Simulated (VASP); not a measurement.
# CAsNH₄: constrained RPA: how the levels kept from screening move one pair's Coulomb integrals

CAsNH₄, molecule in box, 7 atoms in the cell. PBE, constrained RPA for the effective Coulomb interaction; PAW potentials C_GW, N_GW, As_GW, H_GW (PBE set).

Room added around the molecule (Å): 8; Target states: HOMO and LUMO; Empty bands asked for: 361; Cutoff of the response function (eV): 80.

## Input

INCAR.step1:
```
SYSTEM = AsH4CN
ENCUT = 420
PREC = Accurate
ISMEAR = -1
SIGMA = 0.02
LASPH = .TRUE.
EDIFF = 1E-7
GGA = PE
ALGO = Normal
NELM = 150
LWAVE = .TRUE.
LCHARG = .FALSE.
```

INCAR.step2, as INCAR.step1 but for:
```
- NELM = 150
+ NELM = 40
+ NELMIN = 12
+ NBANDS = 370
+ LOPTICS = .TRUE.
```

INCAR.step3:
```
SYSTEM = AsH4CN
ENCUT = 420
PREC = Accurate
ISMEAR = -1
SIGMA = 0.02
LASPH = .TRUE.
GGA = PE
ALGO = CRPA
NBANDS = 372
ENCUTGW = 80
PRECFOCK = Fast
LOCALIZED_BASIS = BLOCH
LWAVE = .FALSE.
LCHARG = .FALSE.
NTARGET_STATES = 9 10
```

INCAR.step4, as INCAR.step3 but for:
```
+ NCRPA_BANDS = 9 10
```

INCAR.step5 to INCAR.step6 change the same tag again: NCRPA_BANDS = 8 9 10 11, 7 8 9 10 11 12.

KPOINTS:
```
k-points
0
Gamma
  1 1 1
```

POSCAR:
```
AsH4CN
1.0
   11.3900000000      0.0000000000      0.0000000000
    0.0000000000     10.2300000000      0.0000000000
    0.0000000000      0.0000000000     10.3100000000
C N As H
1 1 1 4
Direct
    0.4311589200      0.5048680400      0.4547332700
    0.4392449500      0.5262365600      0.5914064000
    0.5466110600      0.3907722300      0.5397187100
    0.3511325700      0.4569305900      0.4230552800
    0.4656628600      0.5773900300      0.3878467500
    0.4842230000      0.6092277700      0.6121532500
    0.6488674300      0.4808113400      0.5018719700
```

Commands (each step's output is kept before the next begins):
```
cat potpaw_PBE.64/C_GW/POTCAR potpaw_PBE.64/N_GW/POTCAR potpaw_PBE.64/As_GW/POTCAR potpaw_PBE.64/H_GW/POTCAR > POTCAR
cp INCAR.step1 INCAR
mpirun -np 4 vasp_std > vasp.out
cp INCAR.step2 INCAR
mpirun -np 4 vasp_std > vasp.out
cp INCAR.step3 INCAR
mpirun -np 4 vasp_std > vasp.out
rm WFULL*.tmp
cp INCAR.step4 INCAR
mpirun -np 4 vasp_std > vasp.out
rm WFULL*.tmp
cp INCAR.step5 INCAR
mpirun -np 4 vasp_std > vasp.out
rm WFULL*.tmp
cp INCAR.step6 INCAR
mpirun -np 4 vasp_std > vasp.out
```

## Result

- Smallest screened Coulomb mean in the table (eV): 6.64
- Largest (eV): 6.72

The same integrals with different levels kept from screening:

| Transitions left out of the screening | Number of target states | Screened Coulomb mean (eV) | Screened exchange between states (eV) | Bare exchange between states (eV) |
|---|---|---|---|---|
| nothing | 2 | 6.64 | 0.37 | 1.01 |
| HOMO and LUMO (bands 9 to 10) | 2 | 6.65 | 0.48 | 1.01 |
| HOMO-1 to LUMO+1 (bands 8 to 11) | 2 | 6.69 | 0.52 | 1.01 |
| HOMO-2 to LUMO+2 (bands 7 to 12) | 2 | 6.72 | 0.55 | 1.01 |

Target levels:

| Band | Energy (eV) | Occupation |
|---|---|---|
| 9 | -5.40 | 1.00 |
| 10 | -1.14 | 0.00 |

VASP 6.6.1 took 212 s on 4 cores (Intel Xeon Platinum 8259CL @ 2.50GHz (Skylake/Cascade Lake)), a shared host.
